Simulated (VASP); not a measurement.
```
CeO2
1.0
    0.00000     2.70710     2.70710
    2.70710     0.00000     2.70710
    2.70710     2.70710     0.00000
Ce O
1 2
Direct
  0.00000   0.00000   0.00000
  0.25000   0.25000   0.25000
  0.75000   0.75000   0.75000
```

These are MS2 meta-GGA, VASP's PBE PAW potentials (set 64) (plane waves; VASP) values and carry that method's errors. Numerical set-up: 520 eV cut-off, 8×8×8 Γ-centred mesh, tetrahedra with Blöchl corrections, potentials Ce O.

Question: Tabulate the total density of states (states/eV per cell) against energy (eV; zero at the valence-band maximum or, without a gap, the Fermi level), from -10 to 2 eV.

Answer: 
```tsv
E (eV)	DOS (states/eV)
-9.99	0.00
-9.71	0.00
-9.52	0.00
-9.24	0.00
-8.96	0.00
-8.77	0.00
-8.49	0.00
-8.21	0.00
-8.02	0.00
-7.74	0.00
-7.46	0.00
-7.28	0.00
-7.00	0.00
-6.72	0.00
-6.53	0.00
-6.25	0.00
-5.97	0.00
-5.78	0.00
-5.50	0.00
-5.22	0.00
-5.03	0.00
-4.75	0.00
-4.47	0.00
-4.29	0.00
-4.01	0.00
-3.73	0.65
-3.54	1.16
-3.26	1.99
-2.98	4.72
-2.79	4.30
-2.51	1.91
-2.32	2.61
-2.04	4.03
-1.76	2.82
-1.58	2.52
-1.30	3.17
-1.02	3.95
-0.83	5.93
-0.55	3.30
-0.27	5.99
-0.08	1.30
0.20	0.00
0.48	0.00
0.67	0.00
0.95	0.00
1.23	0.00
1.41	0.00
1.69	0.00
1.97	0.00
```
Within 2 eV below the valence-band maximum the largest weight inside VASP's projection spheres is O p. The empty states, which start 2.13 eV above the valence-band maximum, are left out: the run held only four empty bands, too few for the seven Ce 4f bands.

The compound is CeO2 in the fluorite structure. It was relaxed first. The run is not spin-polarised, so no magnetic state was tried.
